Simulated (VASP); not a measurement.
Level of theory: modified Becke-Johnson potential (mBJ), VASP's LDA PAW potentials (set 64) (plane waves; VASP).

A VASP calculation is set up with these files.

**KPOINTS**
```
Automatic mesh
0
Gamma
7 7 5
0 0 0
```

**INCAR**
```
SYSTEM = SiC
PREC = Accurate
ENCUT = 520
EDIFF = 1E-6
NELM = 200
ALGO = Normal
LREAL = .FALSE.
LASPH = .TRUE.
ISMEAR = 0
SIGMA = 0.05
METAGGA = MBJ
LMIXTAU = .TRUE.
LWAVE = .FALSE.
LCHARG = .FALSE.
LORBIT = 11
ISIF = 0
```

### KPOINTS_OPT
```
k-points along high-symmetry lines
15
Line-mode
Reciprocal
  0.000000   0.000000   0.000000 ! GAMMA
  0.500000   0.500000   0.000000 ! S

  0.000000   0.000000   0.000000 ! GAMMA
  0.000000   0.000000   0.500000 ! Z

  0.000000   0.000000   0.000000 ! GAMMA
  0.500000   0.000000   0.000000 ! X

  0.000000   0.000000   0.000000 ! GAMMA
  0.000000   0.500000   0.000000 ! Y

  0.000000   0.000000   0.000000 ! GAMMA
  0.500000   0.000000   0.500000 ! U

  0.000000   0.000000   0.000000 ! GAMMA
  0.000000   0.500000   0.500000 ! T

  0.500000   0.500000   0.000000 ! S
  0.500000   0.500000   0.500000 ! R

  0.000000   0.000000   0.500000 ! Z
  0.500000   0.500000   0.500000 ! R
```

POSCAR:
```
SiC
4.387720
  0.6843266521   0.0000000000   0.0000000000
  0.0000000000   0.6843266521   0.0000000000
  0.0000000000   0.0000000000   1.0000000187
Si C
2 2
Cartesian
  0.0000000000   0.0000000000   0.0000000000
  0.3421633260   0.3421633260   0.5000000094
  0.3421633260   0.0000000000   0.2500000047
  0.0000000000   0.3421633260   0.7500000140
```

POTCAR, in this order: Si C (LDA.64 set). Program: vasp_std. Read from the step before: WAVECAR.

The run wrote:

File OSZICAR:
```
       N       E                     dE             d eps       ncg     rms          rms(c)
DAV:   1    -0.365311074094E+02   -0.36531E+02   -0.40878E+00   720   0.213E+01    0.394E+00
DAV:   2    -0.366436965666E+02   -0.11259E+00   -0.16969E+00   720   0.145E+01    0.334E+00
DAV:   3    -0.362429065209E+02    0.40079E+00   -0.39525E-02   924   0.165E+00    0.239E+00
DAV:   4    -0.352816342859E+02    0.96127E+00   -0.14608E-01   720   0.358E+00    0.901E-01
DAV:   5    -0.349686945548E+02    0.31294E+00   -0.62409E-02   768   0.196E+00    0.437E-01
DAV:   6    -0.348562919057E+02    0.11240E+00   -0.36611E-03   832   0.583E-01    0.161E-01
DAV:   7    -0.347748295745E+02    0.81462E-01   -0.93458E-03   720   0.896E-01    0.126E-01
DAV:   8    -0.347474744152E+02    0.27355E-01   -0.10640E-03   744   0.284E-01    0.586E-02
DAV:   9    -0.347655290965E+02   -0.18055E-01   -0.18380E-04   904   0.111E-01    0.646E-02
DAV:  10    -0.347533816369E+02    0.12147E-01   -0.74326E-05   732   0.761E-02    0.218E-02
DAV:  11    -0.347404756454E+02    0.12906E-01   -0.46778E-05   752   0.643E-02    0.571E-03
DAV:  12    -0.347361019292E+02    0.43737E-02   -0.26778E-06   696   0.181E-02    0.534E-03
DAV:  13    -0.347358901622E+02    0.21177E-03   -0.30933E-06   712   0.181E-02    0.184E-03
DAV:  14    -0.347352098941E+02    0.68027E-03   -0.42652E-07   376   0.616E-03    0.362E-04
DAV:  15    -0.347352801883E+02   -0.70294E-04   -0.81031E-08   372   0.327E-03    0.664E-04
DAV:  16    -0.347347272669E+02    0.55292E-03   -0.29208E-08   372   0.158E-03    0.774E-04
DAV:  17    -0.347350032191E+02   -0.27595E-03   -0.97418E-08   372   0.299E-03    0.184E-04
DAV:  18    -0.347349514255E+02    0.51794E-04   -0.17984E-08   372   0.114E-03    0.806E-05
DAV:  19    -0.347349492795E+02    0.21460E-05   -0.77124E-10   372   0.237E-04    0.111E-04
DAV:  20    -0.347349337086E+02    0.15571E-04   -0.33417E-10   372   0.158E-04    0.147E-04
DAV:  21    -0.347349919462E+02   -0.58238E-04   -0.32577E-10   372   0.177E-04    0.281E-05
DAV:  22    -0.347349859375E+02    0.60086E-05   -0.19127E-10   372   0.135E-04    0.483E-05
DAV:  23    -0.347349885148E+02   -0.25773E-05   -0.15917E-11   372   0.389E-05    0.466E-05
DAV:  24    -0.347349923613E+02   -0.38465E-05   -0.17519E-12   372   0.153E-05    0.402E-05
DAV:  25    -0.347349908739E+02    0.14874E-05   -0.20855E-12   372   0.103E-05    0.459E-05
DAV:  26    -0.347350004215E+02   -0.95476E-05   -0.95602E-12   372   0.213E-05    0.258E-05
DAV:  27    -0.347350101185E+02   -0.96970E-05   -0.11776E-11   372   0.329E-05    0.121E-05
DAV:  28    -0.347350135535E+02   -0.34350E-05   -0.49519E-12   372   0.247E-05    0.929E-06
DAV:  29    -0.347350159817E+02   -0.24282E-05   -0.18335E-13   368   0.120E-05    0.668E-06
DAV:  30    -0.347350192531E+02   -0.32714E-05    0.80147E-13   360   0.727E-06    0.225E-06
DAV:  31    -0.347350203195E+02   -0.10664E-05   -0.98126E-14   360   0.935E-06    0.100E-06
DAV:  32    -0.347350214068E+02   -0.10872E-05   -0.93036E-13   360   0.424E-06    0.160E-06
DAV:  33    -0.347350211751E+02    0.23162E-06    0.21144E-13   360   0.380E-06
   1 F= -.34735021E+02 E0= -.34735021E+02  d E =-.155793E-11
       N       E                     dE             ncg
       N       E                     dE             ncg
       N       E                     dE             ncg
       N       E                     dE             ncg
```

File OUTCAR:
```
------------------------ aborting loop because EDIFF is reached ----------------------------------------
  volume of cell :       39.56
      direct lattice vectors                 reciprocal lattice vectors
     3.002633738  0.000000000  0.000000000     0.333040952  0.000000000  0.000000000
     0.000000000  3.002633738  0.000000000     0.000000000  0.333040952  0.000000000
     0.000000000  0.000000000  4.387720082     0.000000000  0.000000000  0.227908796
  FREE ENERGIE OF THE ION-ELECTRON SYSTEM (eV)
  ---------------------------------------------------
  free  energy   TOTEN  =       -34.7350211751 eV

  energy  without entropy=      -34.7350211751  energy(sigma->0) =      -34.73502118

     CMBJ =    1.0000

     CMBJA=   -0.0120

     CMBJB=    1.0230

     CMBJE=    0.5000

    CMBJ =    1.2126

 total charge

# of ion       s       p       d       tot
------------------------------------------
    1        0.634   0.970   0.000   1.604
    2        0.634   0.970   0.000   1.604
    3        0.878   1.774   0.000   2.653
    4        0.878   1.774   0.000   2.653
--------------------------------------------------
tot          3.025   5.488   0.000   8.513
```
(Selected blocks of OUTCAR.)

**OUTCAR**
```
 val. band max:        8.6678817702   @ k =   0.0000   0.0000   0.0000

 cond. band min:      11.0541379013   @ k =   0.4286   0.4286   0.0000


 Fermi energy:         8.8849516088

 k-point     1 :       0.0000    0.0000    0.0000
  band No.  band energies     occupation
      1      -7.3265      2.00000
      2      -2.5813      2.00000
      3       0.5238      2.00000
      4       5.5678      2.00000
      5       5.5678      2.00000
      6       8.4027      2.00000
      7       8.6679      2.00000
      8       8.6679      2.00000
      9      11.1033      0.00000
     10      14.2275      0.00000
     11      16.1004      0.00000
     12      16.8833      0.00000

 k-point     2 :       0.1429    0.0000    0.0000
  band No.  band energies     occupation
      1      -7.0512      2.00000
      2      -2.5022      2.00000
      3       0.7510      2.00000
      4       4.2855      2.00000
      5       5.7732      2.00000
      6       7.4876      2.00000
      7       7.8933      2.00000
      8       8.6460      2.00000
      9      12.0210      0.00000
     10      15.5386      0.00000
     11      16.3731      0.00000
     12      16.9501      0.00000

 k-point     3 :       0.2857    0.0000    0.0000
  band No.  band energies     occupation
      1      -6.2443      2.00000
      2      -2.5744      2.00000
      3       1.2680      2.00000
      4       2.8423      2.00000
      5       5.2992      2.00000
      6       6.3504      2.00000
      7       6.5456      2.00000
      8       8.4752      2.00000
      9      13.2607      0.00000
     10      16.6278      0.00000
     11      17.3823      0.00000
     12      17.6920      0.00000

 k-point     4 :       0.4286    0.0000    0.0000
  band No.  band energies     occupation
      1      -4.9838      2.00000
      2      -3.5238      2.00000
      3       1.8648      2.00000
      4       3.2699      2.00000
      5       3.3612      2.00000
      6       4.8613      2.00000
...
```

mBJ is a potential without an energy functional, so only the levels count. The band edges printed above are those of the 7 × 7 × 5 mesh, which misses the point S. Along the lines of KPOINTS_OPT the conduction band minimum lies at S, at 10.791 eV, and the gap is 2.123 eV. The four-atom cell folds the primitive cell's zone, so the lowest empty level at Γ is a folded X state.

The compound is SiC in the zinc blende structure. This cell is bulk material without vacuum, strained as an epitaxial (001) film would be, by -2 % along both in-plane axes.
